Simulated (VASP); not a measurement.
The cell holds one NbC (rock salt) (100) slab, with vacuum along c, ions free to move until forces fall under 0.03 eV/Å, no reconstruction beyond this cell, dipole correction on.

Input:

```yaml
crystal:
  lattice:
    - [3.16968, 0.00000, 0.00000]
    - [0.00000, 3.16968, 0.00000]
    - [0.00000, 0.00000, 32.97271]
  atoms:
    - { symbol: Nb, position: [0.00000, 0.50000, 0.26569] }
    - { symbol: Nb, position: [0.50000, 0.00000, 0.33037] }
    - { symbol: Nb, position: [0.00000, 0.50000, 0.39740] }
    - { symbol: Nb, position: [0.50000, 0.00000, 0.46662] }
    - { symbol: Nb, position: [0.00000, 0.50000, 0.53338] }
    - { symbol: Nb, position: [0.50000, 0.00000, 0.60260] }
    - { symbol: Nb, position: [0.00000, 0.50000, 0.66963] }
    - { symbol: Nb, position: [0.50000, 0.00000, 0.73431] }
    - { symbol: C, position: [0.00000, 0.50000, 0.32902] }
    - { symbol: C, position: [0.50000, 0.00000, 0.26020] }
    - { symbol: C, position: [0.00000, 0.50000, 0.46546] }
    - { symbol: C, position: [0.50000, 0.00000, 0.39800] }
    - { symbol: C, position: [0.00000, 0.50000, 0.60200] }
    - { symbol: C, position: [0.50000, 0.00000, 0.53454] }
    - { symbol: C, position: [0.00000, 0.50000, 0.73980] }
    - { symbol: C, position: [0.50000, 0.00000, 0.67098] }
```

Level of theory: PBE GGA, VASP's PBE PAW potentials (set 64) (plane waves; VASP 6.6.1). Run with 450 eV cut-off, 9×9×1 Γ-centred mesh, first-order Methfessel-Paxton smearing of 0.10 eV, potentials Nb_sv C.

Slab and bulk use different k-meshes, so the surface energy is good to a few per cent at best.

| Property | Value |
|---|---|
| surface energy | 1.43 J/m² |
| work function | 3.78 eV |
| band gap (on the k-mesh) | none (metal, semimetal or under 0.01 eV) |

The cell is a thin slab with vacuum, built from NbC (rock salt): (100) face.
